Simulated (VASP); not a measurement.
Level of theory: PBE GGA, VASP's PBE PAW potentials (set 64) (plane waves; VASP).

Input for VASP

**INCAR**
```
# general
SYSTEM =Ga36CN35
PREC   =Normal
ENCUT  =400
LREAL  =Auto
LASPH  =T
ISYM   =0
NELECT =290.0

# electronic loop
EDIFF  =1E-5   # SCF stop (eV)
NELM   =100   # most electronic steps
NELMIN =4
ALGO   =Fast   # Davidson, then RMM-DIIS
LMAXMIX=4

# smearing
ISMEAR =0
SIGMA  =0.05   # width (eV)

# functional
GGA    =PE   # PBE

# ions
IBRION =2   # conjugate gradients
NSW    =60
ISIF   =2
EDIFFG =-0.03

# output
LWAVE  =T
LCHARG =F
```

POSCAR:
```
Ga36CN35
1.0
  4.8683178927  -8.4321738171   0.0000000000
  4.8683178927   8.4321738171   0.0000000000
  0.0000000000   0.0000000000  10.5562839806
Ga N C
36 35 1
Direct
  0.2222220000   0.1111110000   0.2500000000
  0.1111110000   0.2222220000   0.0000000000
  0.2222220000   0.1111110000   0.7500000000
  0.1111110000   0.2222220000   0.5000000000
  0.2222220000   0.4444440000   0.2500000000
  0.1111110000   0.5555560000   0.0000000000
  0.2222220000   0.4444440000   0.7500000000
  0.1111110000   0.5555560000   0.5000000000
  0.2222220000   0.7777780000   0.2500000000
  0.1111110000   0.8888890000   0.0000000000
  0.2222220000   0.7777780000   0.7500000000
  0.1111110000   0.8888890000   0.5000000000
  0.5555560000   0.1111110000   0.2500000000
  0.4444440000   0.2222220000   0.0000000000
  0.5555560000   0.1111110000   0.7500000000
  0.4398540000   0.2203680000   0.5044820000
  0.5571430000   0.4459850000   0.2461240000
  0.4444440000   0.5555560000   0.0000000000
  0.5555560000   0.4444440000   0.7500000000
  0.4408870000   0.5486690000   0.4999970000
  0.5555560000   0.7777780000   0.2500000000
  0.4444440000   0.8888890000   0.0000000000
  0.5555560000   0.7777780000   0.7500000000
  0.4444440000   0.8888890000   0.5000000000
  0.8888890000   0.1111110000   0.2500000000
  0.7777780000   0.2222220000   0.0000000000
  0.8888890000   0.1111110000   0.7500000000
  0.7777780000   0.2222220000   0.5000000000
  0.8888890000   0.4444440000   0.2500000000
  0.7777780000   0.5555560000   0.0000000000
  0.8888890000   0.4444440000   0.7500000000
  0.7834170000   0.5577960000   0.5017320000
  0.8888890000   0.7777780000   0.2500000000
  0.7777780000   0.8888890000   0.0000000000
  0.8888890000   0.7777780000   0.7500000000
  0.7777780000   0.8888890000   0.5000000000
  0.2182470000   0.1085630000   0.4372870000
  0.1111110000   0.2222220000   0.1885000000
  0.2222220000   0.1111110000   0.9385000000
  0.1111110000   0.2222220000   0.6885000000
  0.2181940000   0.4424130000   0.4413840000
  0.1111110000   0.5555560000   0.1885000000
  0.2222220000   0.4444440000   0.9385000000
  0.1111110000   0.5555560000   0.6885000000
  0.2222220000   0.7777780000   0.4385000000
  0.1111110000   0.8888890000   0.1885000000
  0.2222220000   0.7777780000   0.9385000000
  0.1111110000   0.8888890000   0.6885000000
  0.5504540000   0.1084560000   0.4393280000
  0.4420400000   0.2202410000   0.1914730000
  0.5555560000   0.1111110000   0.9385000000
  0.4438350000   0.2176940000   0.6847170000
  0.4459240000   0.5541460000   0.1876730000
  0.5555560000   0.4444440000   0.9385000000
  0.4420270000   0.5538220000   0.6897780000
  0.5533160000   0.7744600000   0.4406690000
  0.4444440000   0.8888890000   0.1885000000
  0.5555560000   0.7777780000   0.9385000000
  0.4444440000   0.8888890000   0.6885000000
  0.8888890000   0.1111110000   0.4385000000
  0.7777780000   0.2222220000   0.1885000000
  0.8888890000   0.1111110000   0.9385000000
  0.7777780000   0.2222220000   0.6885000000
  0.8917550000   0.4504960000   0.4378200000
  0.7795290000   0.5531190000   0.1930920000
  0.8888890000   0.4444440000   0.9385000000
  0.7794330000   0.5603620000   0.6876710000
  0.8907020000   0.7818900000   0.4348710000
  0.7777780000   0.8888890000   0.1885000000
  0.8888890000   0.7777780000   0.9385000000
  0.7777780000   0.8888890000   0.6885000000
  0.5580270000   0.4449200000   0.4424060000
```

### KPOINTS
```
Regular mesh
0
G
  1 1 1
0 0 0
```

POTCAR, in this order: Ga N C (PBE.64 set). Program: vasp_gam.

What VASP printed:

### OSZICAR
```
...
RMM:   6    -0.418702808093E+03    0.40674E-04   -0.54549E-03   364   0.146E-01    0.894E-02
RMM:   7    -0.418702884910E+03   -0.76817E-04   -0.13378E-03   391   0.679E-02    0.265E-02
RMM:   8    -0.418702904378E+03   -0.19468E-04   -0.34777E-04   414   0.336E-02    0.181E-02
RMM:   9    -0.418702906810E+03   -0.24321E-05   -0.53963E-05   291   0.153E-02
   2 F= -.41870291E+03 E0= -.41870291E+03  d E =-.373503E+00
       N       E                     dE             d eps       ncg     rms          rms(c)
DAV:   1    -0.418821881381E+03   -0.11898E+00   -0.16800E+01   392   0.100E+01    0.894E-01
RMM:   2    -0.418840762458E+03   -0.18881E-01   -0.33696E-01   365   0.124E+00    0.441E-01
RMM:   3    -0.418838050383E+03    0.27121E-02   -0.50304E-02   373   0.443E-01    0.258E-01
RMM:   4    -0.418836428791E+03    0.16216E-02   -0.14578E-02   365   0.219E-01    0.887E-02
RMM:   5    -0.418836719655E+03   -0.29086E-03   -0.40902E-03   423   0.105E-01    0.545E-02
RMM:   6    -0.418836710641E+03    0.90142E-05   -0.47909E-04   363   0.432E-02    0.264E-02
RMM:   7    -0.418836717465E+03   -0.68241E-05   -0.12133E-04   363   0.202E-02    0.892E-03
RMM:   8    -0.418836718587E+03   -0.11218E-05   -0.26579E-05   236   0.100E-02
   3 F= -.41883672E+03 E0= -.41883672E+03  d E =-.507315E+00
       N       E                     dE             d eps       ncg     rms          rms(c)
DAV:   1    -0.418861947855E+03   -0.25230E-01   -0.92185E+00   392   0.765E+00    0.606E-01
RMM:   2    -0.418875185614E+03   -0.13238E-01   -0.17423E-01   364   0.891E-01    0.273E-01
RMM:   3    -0.418875895927E+03   -0.71031E-03   -0.26757E-02   386   0.324E-01    0.178E-01
RMM:   4    -0.418875261662E+03    0.63427E-03   -0.51564E-03   367   0.148E-01    0.559E-02
RMM:   5    -0.418875350746E+03   -0.89085E-04   -0.13125E-03   420   0.672E-02    0.310E-02
RMM:   6    -0.418875354914E+03   -0.41679E-05   -0.22438E-04   368   0.297E-02    0.155E-02
RMM:   7    -0.418875354409E+03    0.50465E-06   -0.42665E-05   287   0.142E-02
   4 F= -.41887535E+03 E0= -.41887535E+03  d E =-.386358E-01
       N       E                     dE             d eps       ncg     rms          rms(c)
DAV:   1    -0.418875401172E+03   -0.46258E-04   -0.16475E-02   432   0.323E-01    0.250E-02
RMM:   2    -0.418875423639E+03   -0.22467E-04   -0.29455E-04   363   0.368E-02    0.118E-02
RMM:   3    -0.418875423953E+03   -0.31474E-06   -0.38817E-05   260   0.129E-02    0.739E-03
RMM:   4    -0.418875422821E+03    0.11327E-05   -0.89075E-06   221   0.608E-03
   5 F= -.41887542E+03 E0= -.41887542E+03  d E =-.387042E-01
       N       E                     dE             d eps       ncg     rms          rms(c)
DAV:   1    -0.418884217068E+03   -0.87931E-02   -0.11656E+00   376   0.267E+00    0.201E-01
RMM:   2    -0.418885490453E+03   -0.12734E-02   -0.19215E-02   364   0.304E-01    0.944E-02
RMM:   3    -0.418885625365E+03   -0.13491E-03   -0.34955E-03   399   0.116E-01    0.657E-02
RMM:   4    -0.418885543980E+03    0.81385E-04   -0.60924E-04   368   0.518E-02    0.213E-02
RMM:   5    -0.418885549698E+03   -0.57175E-05   -0.14126E-04   379   0.236E-02    0.130E-02
RMM:   6    -0.418885550683E+03   -0.98497E-06   -0.72532E-05   317   0.145E-02
   6 F= -.41888555E+03 E0= -.41888555E+03  d E =-.101279E-01
       N       E                     dE             d eps       ncg     rms          rms(c)
DAV:   1    -0.418886738870E+03   -0.11892E-02   -0.36542E-01   392   0.150E+00    0.112E-01
RMM:   2    -0.418887137239E+03   -0.39837E-03   -0.59222E-03   364   0.168E-01    0.528E-02
RMM:   3    -0.418887184352E+03   -0.47113E-04   -0.11154E-03   401   0.647E-02    0.362E-02
RMM:   4    -0.418887161131E+03    0.23221E-04   -0.18316E-04   368   0.285E-02    0.117E-02
RMM:   5    -0.418887162620E+03   -0.14886E-05   -0.37688E-05   262   0.129E-02
   7 F= -.41888716E+03 E0= -.41888716E+03  d E =-.117398E-01
       N       E                     dE             d eps       ncg     rms          rms(c)
DAV:   1    -0.418890458792E+03   -0.32977E-02   -0.77728E-01   376   0.224E+00    0.157E-01
RMM:   2    -0.418891300911E+03   -0.84212E-03   -0.12657E-02   364   0.249E-01    0.725E-02
RMM:   3    -0.418891370849E+03   -0.69938E-04   -0.21653E-03   396   0.947E-02    0.512E-02
RMM:   4    -0.418891316823E+03    0.54026E-04   -0.37957E-04   368   0.415E-02    0.160E-02
RMM:   5    -0.418891321495E+03   -0.46720E-05   -0.96347E-05   354   0.192E-02
   8 F= -.41889132E+03 E0= -.41889132E+03  d E =-.415887E-02
       N       E                     dE             d eps       ncg     rms          rms(c)
DAV:   1    -0.418891409515E+03   -0.92693E-04   -0.18797E-02   440   0.348E-01    0.257E-02
RMM:   2    -0.418891434262E+03   -0.24747E-04   -0.34526E-04   363   0.415E-02    0.131E-02
RMM:   3    -0.418891436181E+03   -0.19189E-05   -0.58185E-05   293   0.159E-02    0.917E-03
RMM:   4    -0.418891434904E+03    0.12773E-05   -0.12833E-05   221   0.755E-03
   9 F= -.41889143E+03 E0= -.41889143E+03  d E =-.427228E-02
       N       E                     dE             d eps       ncg     rms          rms(c)
DAV:   1    -0.418892223263E+03   -0.78708E-03   -0.59712E-01   376   0.198E+00    0.131E-01
RMM:   2    -0.418892945780E+03   -0.72252E-03   -0.95042E-03   364   0.216E-01    0.568E-02
RMM:   3    -0.418893044154E+03   -0.98374E-04   -0.17159E-03   402   0.831E-02    0.428E-02
RMM:   4    -0.418893004875E+03    0.39279E-04   -0.23818E-04   369   0.347E-02    0.131E-02
RMM:   5    -0.418893006376E+03   -0.15007E-05   -0.56091E-05   308   0.162E-02
  10 F= -.41889301E+03 E0= -.41889301E+03  d E =-.157147E-02
       N       E                     dE             d eps       ncg     rms          rms(c)
DAV:   1    -0.418893009596E+03   -0.47210E-05   -0.22513E-03   432   0.122E-01    0.785E-03
RMM:   2    -0.418893011404E+03   -0.18076E-05   -0.29208E-05   254   0.119E-02    0.325E-03
RMM:   3    -0.418893011450E+03   -0.46304E-07   -0.38611E-06   214   0.452E-03    0.194E-03
RMM:   4    -0.418893011354E+03    0.96155E-07   -0.60035E-07   130   0.195E-03
  11 F= -.41889301E+03 E0= -.41889301E+03  d E =-.157645E-02
       N       E                     dE             d eps       ncg     rms          rms(c)
DAV:   1    -0.418893131074E+03   -0.11962E-03   -0.49646E-01   376   0.180E+00    0.126E-01
RMM:   2    -0.418893793881E+03   -0.66281E-03   -0.86694E-03   364   0.204E-01    0.548E-02
RMM:   3    -0.418893869409E+03   -0.75529E-04   -0.15048E-03   403   0.771E-02    0.410E-02
RMM:   4    -0.418893828318E+03    0.41091E-04   -0.23495E-04   367   0.339E-02    0.115E-02
RMM:   5    -0.418893829592E+03   -0.12742E-05   -0.51572E-05   298   0.153E-02
  12 F= -.41889383E+03 E0= -.41889383E+03  d E =-.818238E-03
       N       E                     dE             d eps       ncg     rms          rms(c)
DAV:   1    -0.418893867822E+03   -0.39504E-04   -0.30303E-02   392   0.445E-01    0.305E-02
RMM:   2    -0.418893902885E+03   -0.35062E-04   -0.48834E-04   364   0.480E-02    0.125E-02
RMM:   3    -0.418893906282E+03   -0.33971E-05   -0.79985E-05   309   0.181E-02    0.888E-03
RMM:   4    -0.418893904192E+03    0.20895E-05   -0.12050E-05   219   0.773E-03
  13 F= -.41889390E+03 E0= -.41889390E+03  d E =-.892838E-03
       N       E                     dE             d eps       ncg     rms          rms(c)
DAV:   1    -0.418894172974E+03   -0.26669E-03   -0.10539E-01   376   0.831E-01    0.610E-02
RMM:   2    -0.418894324197E+03   -0.15122E-03   -0.19009E-03   364   0.956E-02    0.265E-02
RMM:   3    -0.418894340437E+03   -0.16241E-04   -0.30896E-04   399   0.356E-02    0.190E-02
RMM:   4    -0.418894332725E+03    0.77126E-05   -0.47442E-05   312   0.153E-02
  14 F= -.41889433E+03 E0= -.41889433E+03  d E =-.428533E-03
```

### OUTCAR
```
------------------------ aborting loop because EDIFF is reached ----------------------------------------
  FORCE on cell =-STRESS in cart. coord.  units (eV):
  Direction    XX          YY          ZZ          XY          YZ          ZX
  --------------------------------------------------------------------------------------
  Total       30.1757721     30.5406535     24.5220017     -0.0133979      0.0232746      0.0031482
  in kB       55.7839719     56.4585043     45.3322172     -0.0247678      0.0430261      0.0058200
  external PRESSURE =      52.5248978 kB  Pullay stress =       0.0000000 kB
  volume of cell :      866.68
      direct lattice vectors                 reciprocal lattice vectors
     4.868317893 -8.432173817  0.000000000     0.102704879 -0.059296690  0.000000000
     4.868317893  8.432173817  0.000000000     0.102704879  0.059296690  0.000000000
     0.000000000  0.000000000 10.556283981     0.000000000  0.000000000  0.094730305
  FREE ENERGIE OF THE ION-ELECTRON SYSTEM (eV)
  ---------------------------------------------------
  free  energy   TOTEN  =      -418.8943327247 eV

  energy  without entropy=     -418.8943327247  energy(sigma->0) =     -418.89433272

 reached required accuracy - stopping structural energy minimisation
```
(Selected blocks of OUTCAR.)

CONTCAR:
```
Ga36CN35
   1.00000000000000
     4.8683178927000004   -8.4321738171000007    0.0000000000000000
     4.8683178927000004    8.4321738171000007    0.0000000000000000
     0.0000000000000000    0.0000000000000000   10.5562839805999999
  Ga              N               C
    36    35     1
Direct
     0.2232615986502179    0.1113754215080340    0.2507147626003782
     0.1110163798444565    0.2221413599276831    0.0007228399367535
     0.2219352174067484    0.1108372874132404    0.7502862823436718
     0.1114973931167979    0.2224017672876582    0.4994078786619406
     0.2235100237564671    0.4449674980167547    0.2506948150134085
     0.1111049387665016    0.5554558698555200    0.0006386932631667
     0.2218974608176708    0.4442368513251953    0.7503638087278591
     0.1110324444831937    0.5554045745221233    0.5000927439723754
     0.2222112977226076    0.7776276916442610    0.2503662826318125
     0.1111083994659691    0.8889238028438423    0.0006435725648760
     0.2221937544923998    0.7777067607148740    0.7501568514778569
     0.1109010637897163    0.8887507798970554    0.5000586682971359
     0.5546506382261238    0.1112693961255257    0.2506576603225258
     0.4444753672388417    0.2222665793714114    0.9994147142465438
     0.5551180436084449    0.1104828839160930    0.7503682356974838
     0.4454620757175838    0.2245997424967334    0.4999784606416989
     0.5555915024201434    0.4440801044043450    0.2533028489427392
     0.4445281432129000    0.5552303014641882    0.9993814610449814
     0.5555688968145092    0.4441920792802943    0.7479019279317605
     0.4454950455600651    0.5536994437853937    0.5000419067153902
     0.5545211921391505    0.7759415158489837    0.2506982364359444
     0.4445349203493386    0.8887741875429157    0.0006017706800490
     0.5551904373049343    0.7773769729455098    0.7502945691609296
     0.4442270107832804    0.8885647214357235    0.5000492653819323
     0.8885219037687124    0.1108993047511190    0.2508250271920902
     0.7777801137594981    0.2221943729233763    0.0006253698525893
     0.8885045960539765    0.1110357049421959    0.7496312879102051
     0.7769401201302758    0.2228059100816763    0.4995177340432069
     0.8885871068887744    0.4452510528400596    0.2507045876040274
     0.7776574475523368    0.5555010362759559    0.9994651230497011
     0.8890896042915030    0.4446957106207638    0.7503325231804776
     0.7748774969644386    0.5541590985708428    0.5000029627442159
     0.8883649210432005    0.7763895449060890    0.2506932486877285
     0.7777611947401070    0.8889199240634234    0.0006854389371852
     0.8890682158543030    0.7779367049041508    0.7502973616591444
     0.7770658934526256    0.8878905855952480    0.4994923437441140
     0.2203650884710798    0.1088631017386317    0.4387034452049043
     0.1109283203855229    0.2219902167531803    0.1890081780376493
     0.2214769749264953    0.1108297666416844    0.9384821694651465
     0.1107110817055176    0.2219742251955334    0.6881547736665282
     0.2204620780652242    0.4447255743404285    0.4386836179861663
     0.1112022586345895    0.5553446604341058    0.1885873622117679
     0.2214537503234776    0.4438753145589612    0.9385377735294095
     0.1111604288282222    0.5555895742718890    0.6887168392401760
     0.2219724368818803    0.7776089588098941    0.4385193778219624
     0.1110208970469783    0.8887505392691195    0.1886003836746944
     0.2222256453761096    0.7777585317182277    0.9385603680403920
     0.1111220425616299    0.8887612430897910    0.6886871808911340
     0.5546280994439015    0.1086580102930070    0.4386677471152401
     0.4437689746544508    0.2209002865277120    0.1858195907016922
     0.5559321938963263    0.1106652104217158    0.9385205843849747
     0.4431664268078357    0.2197841478708231    0.6905788940433609
     0.4439229795333113    0.5555326284473180    0.1857647204801566
     0.5556332940727865    0.4442996845775367    0.9369451161928861
     0.4431447289155199    0.5560937062254584    0.6906216823648423
     0.5546734982485700    0.7788254951526001    0.4387161738885429
     0.4444913610394584    0.8886018976049118    0.1885721238901356
     0.5559223796826226    0.7782564162974589    0.9384642932769662
     0.4441891125646701    0.8884655195788580    0.6887113904826535
     0.8883757913748753    0.1110099375392374    0.4389416580786483
     0.7775735874199015    0.2222959597885736    0.1889517502521804
     0.8887481935459981    0.1110501781082588    0.9384092383387839
     0.7774817658678299    0.2223200478448457    0.6882842368829697
     0.8908829258051187    0.4450520928276855    0.4386967578243215
     0.7788536143348508    0.5559754799023106    0.1858099264576575
     0.8892242096855456    0.4440697285236837    0.9385073477468597
     0.7798946774310657    0.5567321829564006    0.6905457770098397
     0.8908010691335684    0.7792900974259984    0.4387011785395540
     0.7775502659557501    0.8885294692315582    0.1889894536431111
     0.8891984004167058    0.7785566879066125    0.9384874975397262
     0.7775067209306021    0.8887330355590569    0.6882179999961437
     0.5554228658441976    0.4440878485186602    0.4397261258008687
```

At this cut-off the stress carries a Pulay error, which pulls relaxed volumes low. The cell is charged, with a uniform compensating background. The supercell is sampled at Γ alone, which is coarse: total energies, pressure and levels can be off, energies of defects by several tenths of an eV.

The cell is a supercell with a defect, built from GaN (wurtzite): C_N, charge -3. Carbon on a nitrogen site is a single acceptor and binds only one extra electron. The other two fill the bottom of the conduction band, so this is not a localised -3 state of the defect, and its energy should not be used as one. The run is not spin-polarised, so no state with unpaired spins was tried.
